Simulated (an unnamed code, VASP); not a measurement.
One calculation of TaSO, two programs

```xyz
6
Lattice="3.1804 0.0000 0.0000 -1.5902 2.7543 0.0000 0.0000 0.0000 43.2212" Properties=species:S:1:pos:R:3 pbc="T T T"
Ta    0.0000    0.0000   19.2098
Ta    0.0000    0.0000   24.5848
O     0.0000    1.8362   20.2497
O     0.0000    1.8362   25.6251
S     1.5902    0.9181   17.5954
S     1.5902    0.9181   22.9748
```

Alike in both runs: functional PBE; dispersion D3(BJ); k mesh 15 × 15 × 1; occupations gaussian, width 0.1 eV; no spin polarisation.

The unnamed code relaxed the structure, and its values are those at the end. VASP's run is a single point on that final structure, the one shown.

|  | VASP | unnamed code |
| --- | --- | --- |
| version | VASP 6.6.1 | unnamed code |
| potentials or method | VASP PAW PBE potentials, release 64 (Ta_pv, O, S) | scalar-relativistic, plane waves, PAW |
| plane-wave cutoff (eV) | 520 | 420 |
| valence electrons in the cell | 46 | 50 |

The unnamed code gave:

* gap on the k mesh at the Fermi level (eV): none
* rms of the force components (eV/Å): 0.002

Q: What did VASP give for the same quantities?

A: gap on the k mesh at the Fermi level (eV): none; rms of the force components (eV/Å): 0.023.

A gap of «none» marks a metal or a gap that the smearing closes. The two sets of potentials don't hold the same shells in valence. The unnamed code warned: «stress_scf_threshold_loose».

Spin-orbit coupling is left out, which matters for the levels of Ta.
